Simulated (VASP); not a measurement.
# A slab model of F-SiC-F chair under F-SiC-H chair, AB, part 3 of 4

How does F-SiC-F chair under F-SiC-H chair, AB behave as a surface?

VASP 6.6.1; PBEsol with D3(BJ); plane waves and PAW (F, C, Si, H).

So far. Step 3 (Going on with the relaxation): The run ended after 7 ionic steps, 0.002 eV below its first step, once forces and stress met EDIFFG = -0.02.

**4. Potential and states of the slab (continued)**

OUTCAR, selected parts (step 4):

```text
  LATTYP: Found a hexagonal cell.
 ALAT       =     3.1126089772
 C/A-ratio  =     8.8371738526

The static configuration has the point symmetry C_3v.

 Found     19 irreducible k-points:

   k-points           NKPTS =     19   k-points in BZ     NKDIM =     19   number of bands    NBANDS=     40

   NELECT =      38.0000    total number of electrons

 dipolmoment           0.000000      0.000000      0.143226 electrons x Angstroem

 E-fermi :  -3.1241

 k-point     1 :       0.0000    0.0000    0.0000
  band No.  band energies     occupation
    ...
     16      -5.0620      2.00000
     17      -5.0620      2.00000
     18      -3.3360      1.97158
     19      -3.0716      0.51848
     20      -3.0716      0.51845
     21       0.7576      0.00000
     22       2.2210      0.00000
     23       2.3160      0.00000
     24       2.4139      0.00000
     25       2.4139      0.00000
    ...

 k-point     2 :       0.0833    0.0000    0.0000
  band No.  band energies     occupation
    ...
     16      -5.4619      2.00000
     17      -5.1632      2.00000
     18      -3.5942      1.99983
     19      -3.1969      1.62198
     20      -3.0751      0.54590
     21       0.9745      0.00000
     22       2.1438      0.00000
     23       2.4416      0.00000
     24       2.5311      0.00000
     25       2.7409      0.00000
    ...

 Edisp (eV)   -0.60294

  Total       0.00860     0.00860    -0.05112     0.00000     0.00000     0.00000
  in kB       0.05972     0.05972    -0.35488     0.00000     0.00000     0.00000
  external pressure =       -0.08 kB  Pullay stress =        0.00 kB

  energy-cutoff  :      520.00
  volume of cell :      230.79
      direct lattice vectors                 reciprocal lattice vectors
     3.112608977  0.000000000  0.000000000     0.321273892  0.185487568  0.000000000
    -1.556304489  2.695598446  0.000000000     0.000000000  0.370975136  0.000000000
     0.000000000  0.000000000 27.506666667     0.000000000  0.000000000  0.036354823

 POSITION                                       TOTAL-FORCE (eV/Angst)
 -----------------------------------------------------------------------------------
      1.55630      0.89853      9.33438        -0.000000     -0.000000     -0.003287
     -0.00000      1.79707     12.94312        -0.000000     -0.000000     -0.002341
      1.55630      0.89853     18.05716        -0.000000      0.000000      0.003247
      1.55630      0.89853     10.76943         0.000000     -0.000000     -0.004943
      0.00000      0.00000     15.89928        -0.000000     -0.000000      0.008784
     -0.00000      1.79707     11.33303        -0.000000     -0.000000     -0.015624
      1.55630      0.89853     16.45988        -0.000000     -0.000000      0.006904
      0.00000      0.00000     14.79037        -0.000000     -0.000000      0.007260
 -----------------------------------------------------------------------------------
    total drift:                               -0.000017     -0.000030     -0.000836

  FREE ENERGIE OF THE ION-ELECTRON SYSTEM (eV)
  ---------------------------------------------------
  free  energy   TOTEN  =       -50.1646063207 eV

  energy  without entropy=      -50.1592376921  energy(sigma->0) =      -50.16192201

 vacuum level on the upper side and lower side of the slab         5.642         2.553

 total charge
# of ion       s       p       d       tot
------------------------------------------
    1        1.749   4.308   0.000   6.057
    2        1.745   4.376   0.000   6.122
    3        1.746   4.379   0.000   6.125
    4        0.828   1.628   0.000   2.455
    5        0.836   1.729   0.000   2.565
    6        0.723   0.970   0.000   1.693
    7        0.706   0.958   0.000   1.664
    8        0.603   0.046   0.000   0.649
--------------------------------------------------
tot          8.935  18.395   0.000  27.330

[... 3 parts as in an earlier step ...]

[... 7 further parts left out ...]
```

This step gave:

```
electronic cycles                          : 23
free energy (TOTEN)                        : -50.1646 eV
energy at zero smearing                    : -50.1619 eV
DOS at the Fermi level                     : 0.6842 states/eV/cell
dipole moment                              : 0, 0, 0.1432 e·Å
vacuum levels                              : 5.642, 2.553 eV
work functions of the upper and lower face : 8.766, 5.677 eV
```

The electronic bands at the labelled points (eV, zero at the Fermi level; # counts the bands kept):

| point | #10 | #11 | #12 | #13 | #14 | #15 | #16 | #17 |
| --- | --- | --- | --- | --- | --- | --- | --- | --- |
| Γ | -1.94 | -1.94 | -0.21 | 0.05 | 0.05 | 3.88 | 5.35 | 5.44 |
| 0.46 of the way | -3.16 | -2.49 | -2.32 | -0.65 | 0.98 | 3.84 | 5.53 | 5.76 |
| M | -3.42 | -2.98 | -2.74 | -1.28 | 1.61 | 3.82 | 4.37 | 5.21 |
| 0.46 of the way | -3.84 | -3.71 | -2.67 | -2.16 | 2.99 | 4.02 | 5.43 | 5.83 |
| K | -4.46 | -4.12 | -2.99 | -2.47 | 4.17 | 4.98 | 5.53 | 6.81 |
| 0.54 of the way | -3.23 | -2.97 | -2.40 | -1.26 | 1.41 | 4.61 | 5.41 | 6.18 |
| Γ | -1.94 | -1.94 | -0.21 | 0.05 | 0.05 | 3.88 | 5.35 | 5.44 |

Of the projections kept (F, C, Si, H), the largest for each band there; the rest of the weight can lie on other orbitals:

| point | #10 | #11 | #12 | #13 | #14 | #15 | #16 | #17 |
| --- | --- | --- | --- | --- | --- | --- | --- | --- |
| Γ | C 0.53 | C 0.53 | F 0.51 | C 0.78 | C 0.78 | C 0.63 | Si 0.51 | Si 0.50 |
| M | F 0.85 | F 0.48 | F 0.54 | C 0.54 | Si 0.63 | F 0.54 | Si 0.65 | Si 0.49 |
| K | F 0.75 | F 0.64 | F 0.78 | F 0.59 | F 0.53 | C 0.58 | Si 0.64 | Si 0.62 |
| Γ | C 0.53 | C 0.53 | F 0.51 | C 0.78 | C 0.78 | C 0.63 | Si 0.51 | Si 0.50 |

The density of states has structure finer than the step of the table below, so its rows give means over 0.5 eV, whole bins alone (the curve runs from -12.0 to 7.89 eV). Peaks (eV: height): total -7.97: 5.39, -6.30: 11.5, -2.68: 5.77, 7.80: 6.58; F s -9.55: 0.155, -8.62: 0.0661, -6.30: 0.109, 6.03: 0.111; F p -7.97: 3.06, -6.30: 7.05, -4.26: 2.33, -3.15: 2.55; C s -11.49: 0.386, -10.94: 0.749, -10.66: 0.403, 6.87: 0.278; C p -6.30: 0.575, -2.68: 0.955, -1.20: 0.569, 6.03: 0.563.

Means over bins of 0.093 eV. The density of states by energy, zero at the Fermi level; means over each step; 7 of 8 lines; values in states/eV/cell:

| energy (eV) | total | F s | F p | C s | C p | Si s | Si p |
| --- | --- | --- | --- | --- | --- | --- | --- |
| -11.5 | 0.743 | 0.00501 | 0.00645 | 0.260 | 0.00684 | 0.0641 | 0.0378 |
| -11.0 | 1.12 | 0.00401 | 0.0106 | 0.426 | 0.00877 | 0.0542 | 0.0705 |
| -10.5 | 1.28 | 0.0178 | 0.168 | 0.221 | 0.101 | 0.180 | 0.0594 |
| -10.0 | 1.34 | 0.0391 | 0.394 | 0.0439 | 0.147 | 0.258 | 0.0295 |
| -9.5 | 1.85 | 0.0871 | 0.919 | 0.0622 | 0.151 | 0.165 | 0.0495 |
| -9.0 | 0.408 | 0.00819 | 0.189 | 0.00101 | 0.0461 | 0.00475 | 0.0307 |
| -8.5 | 2.49 | 0.0399 | 1.14 | 0.00650 | 0.289 | 0.0214 | 0.191 |
| -8.0 | 4.04 | 0.0447 | 2.23 | 0.0166 | 0.324 | 0.0177 | 0.286 |
| -7.5 | 2.02 | 0.0110 | 0.977 | 0.0117 | 0.224 | 0.0297 | 0.146 |
| -7.0 | 4.37 | 0.0375 | 1.99 | 0.0335 | 0.429 | 0.336 | 0.174 |
| -6.5 | 7.62 | 0.0760 | 4.31 | 0.124 | 0.496 | 0.339 | 0.141 |
| -6.0 | 3.01 | 0.0243 | 1.94 | 0.0321 | 0.140 | 0.0824 | 0.0287 |
| -5.5 | 0.510 | 0.00319 | 0.187 | 6.0e-4 | 0.0561 | 0.00652 | 0.0423 |
| -5.0 | 3.88 | 0.00942 | 1.70 | 0.0119 | 0.355 | 0.119 | 0.262 |
| -4.5 | 3.15 | 0.00821 | 1.40 | 0.0234 | 0.318 | 0.0709 | 0.234 |
| -4.0 | 3.97 | 0.0153 | 1.77 | 0.0269 | 0.438 | 0.0808 | 0.336 |
| -3.5 | 3.77 | 0.00373 | 1.86 | 0.0178 | 0.390 | 0.0707 | 0.297 |
| -3.0 | 4.26 | 0.00171 | 2.08 | 0.0212 | 0.547 | 0.0372 | 0.290 |
| -2.5 | 3.91 | 0.00122 | 1.49 | 0.0687 | 0.702 | 0.0151 | 0.199 |
| -2.0 | 1.38 | 2.4e-4 | 0.359 | 0.0209 | 0.340 | 0.0150 | 0.119 |
| -1.5 | 1.24 | 1.3e-4 | 0.181 | 0.0132 | 0.371 | 0.0141 | 0.147 |
| -1.0 | 0.939 | 3.8e-5 | 0.0945 | 0.00501 | 0.321 | 0.00566 | 0.120 |
| -0.5 | 0.675 | 4.8e-4 | 0.0375 | 0.00351 | 0.259 | 0.00317 | 0.0779 |
| 0.0 | 0.446 | 0.00746 | 0.0350 | 2.0e-4 | 0.124 | 9.7e-4 | 0.0450 |
| 0.5 | 0.331 | 0.0128 | 0.0534 | 0.00143 | 0.0227 | 5.5e-4 | 0.0313 |
| 1.0 | 0.491 | 0.0169 | 0.0856 | 0.00451 | 0.0303 | 0.00109 | 0.0479 |
| 1.5 | 0.888 | 0.0195 | 0.116 | 0.0128 | 0.0542 | 0.0174 | 0.0952 |
| 2.0 | 0.813 | 0.0127 | 0.0788 | 0.0108 | 0.0647 | 0.0197 | 0.0884 |
| 2.5 | 0.272 | 0.00685 | 0.0458 | 0.00523 | 0.0227 | 0.00109 | 0.0244 |
| 3.0 | 0.579 | 0.0123 | 0.0838 | 0.00969 | 0.0629 | 0.00251 | 0.0499 |
| 3.5 | 0.875 | 0.0182 | 0.135 | 0.0730 | 0.0604 | 0.0487 | 0.0402 |
| 4.0 | 1.90 | 0.0377 | 0.241 | 0.174 | 0.158 | 0.0869 | 0.103 |
| 4.5 | 1.66 | 0.0170 | 0.0978 | 0.0872 | 0.175 | 0.0553 | 0.138 |
| 5.0 | 1.48 | 0.0139 | 0.0598 | 0.0347 | 0.115 | 0.0495 | 0.176 |
| 5.5 | 2.67 | 0.0464 | 0.132 | 0.0794 | 0.183 | 0.174 | 0.281 |
| 6.0 | 3.78 | 0.0734 | 0.212 | 0.0650 | 0.372 | 0.227 | 0.346 |
| 6.5 | 2.19 | 0.0205 | 0.111 | 0.0906 | 0.137 | 0.102 | 0.188 |
| 7.0 | 3.34 | 0.0268 | 0.191 | 0.163 | 0.244 | 0.229 | 0.229 |
| 7.5 | 3.47 | 0.0252 | 0.213 | 0.106 | 0.249 | 0.175 | 0.241 |

The planar average of the electrostatic potential oscillates, so the rows of the table below give means over windows of 1 Å about each position, cut where the curve ends. Its maxima inside the range that stand out by 2 % of the span (Å: eV): 10.0: -0.542, 12.4: -1.14, 13.9: 4.41, 17.4: 1.98, 27.0: 8.77. Its minima: 9.5: -3.37, 11.2: -20.7, 12.9: -3.91, 16.3: -17.9, 18.0: -0.613.

Zero at the Fermi level. Planar average of the electrostatic potential against height; means over each step:

| height (Å) | planar average of the electrostatic potential (eV) |
| --- | --- |
| 0 | 5.86 |
| 1 | 5.68 |
| 2 | 5.68 |
| 3 | 5.68 |
| 4 | 5.68 |
| 5 | 5.68 |
| 6 | 5.68 |
| 7 | 5.68 |
| 8 | 5.55 |
| 9 | 0.542 |
| 10 | -3.01 |
| 11 | -16.7 |
| 12 | -6.87 |
| 13 | -2.00 |
| 14 | 4.00 |
| 15 | 1.43 |
| 16 | -12.5 |
| 17 | -5.95 |
| 18 | 0.949 |
| 19 | 7.95 |
| 20 | 8.75 |
| 21 | 8.77 |
| 22 | 8.77 |
| 23 | 8.77 |
| 24 | 8.77 |
| 25 | 8.77 |
| 26 | 8.77 |
| 27 | 8.55 |

Density of states in the PAW spheres, an atom over height of the layer and energy from the Fermi level.

Ten even steps from '0' (0.00 states/eV) to '9' (3.11 states/eV), each cell a mean:
```
00000000
00000000
00000000
00000000
00000100
00000100
00000000
00000102
10000104
11000005
10000004
10000003
10000003
20000001
20000002
00000000
00010000
40090012
31060011
20020010
10010000
21040000
```
Columns: height of the layer (Å) from 9.3 to 18.1 (not evenly spaced); rows upwards: energy from the Fermi level (eV) from -7.9 to 0.5.

Electrostatic potential energy in the ca plane at fractional y = 0.333, with atoms of F and C and Si within 0.2 Å of it. With pseudopotentials it is smooth inside the atoms' cores, unlike the true potential.

Ten even steps from '0' (-57 eV) to '9' (3 eV), each cell a mean:
```
99999999999999999999888777889999999998755689
99999999999999999994137213789999999998300164
99999999999999999981005152689999999997200051
99999999999999999995247324789999999998400275
99999999999999999999998877889999999999866789
99999999999999999999999887788999999999888999
99999999999999999999999877778999999999899999
99999999999999999999999887788999999999888899
```
Columns run along c (16.0 Å, from fractional 0.07 to 0.66 of the cell; values clipped at the 3rd and 97th percentile), rows up along a (3.1 Å). Atoms in or near the plane, at fractional coordinates: F at (0.34, 0.67), C at (0.39, 0.67), Si at (0.60, 0.67).

ELF in the ca plane at fractional y = 0.333, with atoms of F and C and Si within 0.2 Å of it. It is the smooth field of the valence electrons, not physical close to the nuclei.

Ten even steps from '0' (0.00) to '9' (0.89), each cell a mean:
```
00000014787348995101100002478733688631000000
00000026898755774100000001344226889852000000
00000026876850253000000001221027868962200000
00000015898655774100000001355226889852100000
00001013786248994112210012589733577631100000
00000000221026873135520024578841122100000000
00000000000014542246630045578741000000000000
00000001231037873135520023578841123200000000
```
Columns run along c (16.0 Å, from fractional 0.21 to 0.79 of the cell), rows up along a (3.1 Å). Atoms in or near the plane, at fractional coordinates: F at (0.34, 0.67), F at (0.66, 0.67), C at (0.39, 0.67), Si at (0.60, 0.67).

Valence density in the ca plane at fractional y = 0.333, with atoms of F and C and Si within 0.2 Å of it. It is the smooth field of the valence electrons, not physical close to the nuclei.

Values in units of 1e0 e/Å³, 5 rows by 16 columns, each cell a mean:
```
0.0 0.0 0.1 1.8 0.8 0.9 0.1 0.1 0.0 0.1 0.4 0.5 1.8 0.1 0.0 0.0
0.0 0.0 0.2 7.3 1.9 1.2 0.1 0.0 0.0 0.1 0.1 1.1 7.8 0.3 0.0 0.0
0.0 0.0 0.1 1.9 0.8 0.9 0.1 0.1 0.0 0.1 0.4 0.5 2.0 0.1 0.0 0.0
0.0 0.0 0.0 0.1 0.2 0.4 0.2 0.2 0.0 0.2 0.5 0.2 0.1 0.0 0.0 0.0
0.0 0.0 0.0 0.1 0.2 0.4 0.2 0.2 0.0 0.2 0.5 0.1 0.1 0.0 0.0 0.0
```
Columns run along c (16.0 Å, from fractional 0.21 to 0.79 of the cell), rows up along a (3.1 Å). Atoms in or near the plane, at fractional coordinates: F at (0.34, 0.67), F at (0.66, 0.67), C at (0.39, 0.67), Si at (0.60, 0.67).

The map of layer states is cut here 0.5 eV above the Fermi level, so it leaves out the states above that.

The vacuum level lies 8.77 eV above the Fermi level at the upper face; the two faces differ by 3.09 eV, the step that the slab's dipole of 0.143 e·Å makes.

VASP counts the dipole in electrons times Å, so a positive number points the physical dipole along −c.

The program found no field-free point at its default tolerance, but its printed level agrees with the flat part of the planar average.

On this mesh the fine structure of the density of states is sampling noise, and high empty states may be cut by the number of bands.

**5. The slab in a field, field -0.1**

A field across the slab, with the atoms held, gives the electronic response: the dipole changes linearly with the field, and the energy has a linear term from the slab's own dipole and a quadratic one from its polarisability.

The input, INCAR:

```
SYSTEM = Si2HC2F3
PREC = Normal
ENCUT = 520
EDIFF = 1E-06
NELM = 120
ISMEAR = -1
SIGMA = 0.05
LREAL = .FALSE.
ALGO = Fast
GGA = PS
IVDW = 12
NBANDS = 27
LORBIT = 11
LWAVE = .FALSE.
LCHARG = .FALSE.
KPAR = 4
LASPH = .TRUE.
IDIPOL = 3
LDIPOL = .TRUE.
DIPOL = 0.5 0.5 0.498
EFIELD = -0.1
LVHAR = .TRUE.
```

The input, POSCAR:

```
Si2HC2F3
1.0
    3.1126089772      0.0000000000      0.0000000000
   -1.5563044886      2.6955984464      0.0000000000
    0.0000000000      0.0000000000     27.5066666667
F C Si H
3 2 2 1
Direct
    0.6666666667      0.3333333333      0.3393498329
    0.3333333333      0.6666666667      0.4705449714
    0.6666666667      0.3333333333      0.6564647362
    0.6666666667      0.3333333333      0.3915208090
    0.0000000000      0.0000000000      0.5780156046
    0.3333333333      0.6666666667      0.4120104238
    0.6666666667      0.3333333333      0.5983960371
    0.0000000000      0.0000000000      0.5377014628
```

The input, KPOINTS:

```
Automatic mesh
0
Gamma
12 12 1
0 0 0
```

Potentials, in the order of the species: F, C, Si and H (PBE family, release 64).

Command:

```console
$ mpirun -np 4 vasp_std
```

What it wrote:

```text
[... set-up lines as in an earlier step ...]
 entering main loop
       N       E                     dE             d eps       ncg     rms          rms(c)
DAV:   1     0.323721197500E+03    0.32372E+03   -0.16634E+04  1042   0.114E+03
DAV:   2    -0.131795602070E+02   -0.33690E+03   -0.32360E+03  1342   0.282E+02
DAV:   3    -0.531462311875E+02   -0.39967E+02   -0.39459E+02  1201   0.105E+02
DAV:   4    -0.539558342958E+02   -0.80960E+00   -0.80715E+00  1393   0.171E+01
DAV:   5    -0.539713745370E+02   -0.15540E-01   -0.15511E-01  1356   0.222E+00    0.148E+01
RMM:   6    -0.498466212175E+02    0.41248E+01   -0.88385E+00  1102   0.142E+01    0.707E+00
RMM:   7    -0.496249763529E+02    0.22164E+00   -0.28620E+00  1229   0.727E+00    0.301E+00
RMM:   8    -0.495483570349E+02    0.76619E-01   -0.19836E-01  1253   0.257E+00    0.903E-01
RMM:   9    -0.495529898387E+02   -0.46328E-02   -0.78432E-02  1293   0.145E+00    0.366E-01
RMM:  10    -0.495487398858E+02    0.42500E-02   -0.10505E-02  1346   0.568E-01    0.172E-01
RMM:  11    -0.495487094279E+02    0.30458E-04   -0.76522E-03  1291   0.412E-01    0.104E-01
RMM:  12    -0.495488227130E+02   -0.11329E-03   -0.10251E-03  1310   0.179E-01    0.379E-02
RMM:  13    -0.495490179890E+02   -0.19528E-03   -0.36266E-04  1318   0.103E-01    0.171E-02
RMM:  14    -0.495491214476E+02   -0.10346E-03   -0.10738E-04  1377   0.510E-02    0.953E-03
RMM:  15    -0.495491790962E+02   -0.57649E-04   -0.20439E-05  1276   0.230E-02    0.372E-03
RMM:  16    -0.495492355189E+02   -0.56423E-04   -0.71587E-06  1138   0.127E-02    0.418E-03
RMM:  17    -0.495492725648E+02   -0.37046E-04   -0.64117E-06  1192   0.114E-02    0.276E-03
RMM:  18    -0.495492962829E+02   -0.23718E-04   -0.23412E-06   995   0.625E-03    0.245E-03
RMM:  19    -0.495493068712E+02   -0.10588E-04   -0.12294E-06   977   0.417E-03    0.869E-04
RMM:  20    -0.495493105821E+02   -0.37109E-05   -0.57734E-07   902   0.365E-03    0.119E-03
RMM:  21    -0.495493135002E+02   -0.29181E-05   -0.14909E-07   824   0.197E-03    0.779E-04
RMM:  22    -0.495493151687E+02   -0.16685E-05   -0.11580E-07   812   0.194E-03    0.509E-04
RMM:  23    -0.495493157749E+02   -0.60619E-06   -0.28513E-08   588   0.115E-03
   1 F= -.50152257E+02 E0= -.50149403E+02  d E =-.570682E-02
```

Wall time 23 s (4 MPI ranks of Intel Xeon 6975P-C (Granite Rapids), shared host); peak memory 1.2 GiB.

Parts of OUTCAR (step 5):

```text
   NELECT =      38.0000    total number of electrons

 dipolmoment           0.000000      0.000000      0.103843 electrons x Angstroem

 E-fermi :  -3.1389

 k-point     1 :       0.0000    0.0000    0.0000
  band No.  band energies     occupation
    ...
     14      -6.0328      2.00000
     15      -6.0328      2.00000
     16      -5.0871      2.00000
     17      -5.0871      2.00000
     18      -3.3635      1.97785
     19      -3.0753      0.43736
     20      -3.0752      0.43734
     21       0.7425      0.00000
     22       1.9533      0.00000
     23       2.2528      0.00000
    ...

 Edisp (eV)   -0.60294

  Total      -0.00072    -0.00072    -0.03659    -0.00000     0.00000    -0.00000
  in kB      -0.00500    -0.00500    -0.25404    -0.00000     0.00000    -0.00000
  external pressure =       -0.09 kB  Pullay stress =        0.00 kB

 POSITION                                       TOTAL-FORCE (eV/Angst)
 -----------------------------------------------------------------------------------
      1.55630      0.89853      9.33438        -0.000000      0.000000     -0.040541
     -0.00000      1.79707     12.94312        -0.000000      0.000000     -0.007323
      1.55630      0.89853     18.05716         0.000000     -0.000000     -0.038568
      1.55630      0.89853     10.76943         0.000000      0.000000      0.025036
      0.00000      0.00000     15.89928         0.000000      0.000000     -0.024219
     -0.00000      1.79707     11.33303        -0.000000      0.000000     -0.003971
      1.55630      0.89853     16.45988         0.000000     -0.000000      0.085141
      0.00000      0.00000     14.79037         0.000000      0.000000      0.004445
 -----------------------------------------------------------------------------------
    total drift:                               -0.000017     -0.000030     -0.000627

  FREE ENERGIE OF THE ION-ELECTRON SYSTEM (eV)
  ---------------------------------------------------
  free  energy   TOTEN  =       -50.1522566260 eV

  energy  without entropy=      -50.1465498071  energy(sigma->0) =      -50.14940322

 vacuum level on the upper side and lower side of the slab         6.561         1.640

[... 8 parts as in an earlier step ...]

[... 9 further parts left out ...]
```

This step gave:

* free energy (TOTEN): -50.1523 eV
* energy at zero smearing: -50.1494 eV
* Fermi energy: -3.139 eV
* dipole moment: 0, 0, 0.1038 e·Å

The planar average of the electrostatic potential oscillates, so the rows of the table below give means over windows of 1 Å about each position, cut where the curve ends. Its maxima inside the range that stand out by 2 % of the span (Å: eV): 7.7: 5.50, 10.0: -0.557, 12.4: -1.14, 13.9: 4.42, 17.4: 2.03, 27.1: 9.70. Its minima: 0.3: 4.78, 9.5: -3.40, 11.2: -20.7, 12.9: -3.90, 16.3: -17.9, 18.0: -0.545.

Zero at the Fermi level. Table of planar average of the electrostatic potential by height; means over each step:

height (Å), planar average of the electrostatic potential (eV) and a bar from the least value:
```
        0        5.1 #########################
        1        4.9 #########################
        2        5.0 #########################
        3        5.1 #########################
        4        5.2 #########################
        5        5.3 #########################
        6        5.4 #########################
        7        5.5 #########################
        8        5.4 #########################
        9        0.5 ####################
       10       -3.0 ################
       11      -16.7 
       12       -6.9 ###########
       13       -2.0 #################
       14        4.0 ########################
       15        1.4 #####################
       16      -12.4 #####
       17       -5.9 ############
       18        1.0 ####################
       19        8.1 ############################
       20        9.0 #############################
       21        9.1 #############################
       22        9.2 ##############################
       23        9.3 ##############################
       24        9.4 ##############################
       25        9.5 ##############################
       26        9.6 ##############################
       27        9.3 ##############################
```

Force by atom:

| atom | x (eV/Å) | y (eV/Å) | z (eV/Å) | size |
| --- | --- | --- | --- | --- |
| F1 | 0.0000 | 0.0000 | -0.0405 | 0.0405 |
| F2 | 0.0000 | 0.0000 | -0.0073 | 0.0073 |
| F3 | 0.0000 | 0.0000 | -0.0386 | 0.0386 |
| C4 | 0.0000 | 0.0000 | 0.0250 | 0.0250 |
| C5 | 0.0000 | 0.0000 | -0.0242 | 0.0242 |
| Si6 | 0.0000 | 0.0000 | -0.0040 | 0.0040 |
| Si7 | 0.0000 | 0.0000 | 0.0851 | 0.0851 |
| H8 | 0.0000 | 0.0000 | 0.0044 | 0.0044 |

Energy at zero smearing: -50.14940 eV.

(Part 3 of 4 ends here.)

[Lines on the potential files, build, host, timing and source positions are cut from VASP's logs without a mark.]

[Logs are printed without paths, hosts, clocks, repeated set-up lines and the standing remarks that a program may print on its own settings, such as how far it seeks lower states.]

[Hosts, paths, dates, database ids (printed as entryN), source tags and the programs' standing remarks are cut or masked in the printed files.]

[Runs that stopped without an error message from VASP are left out.]

[In band tables of VASP the shares of atoms and orbitals are scaled to a sum of 1 inside the atoms' spheres.]
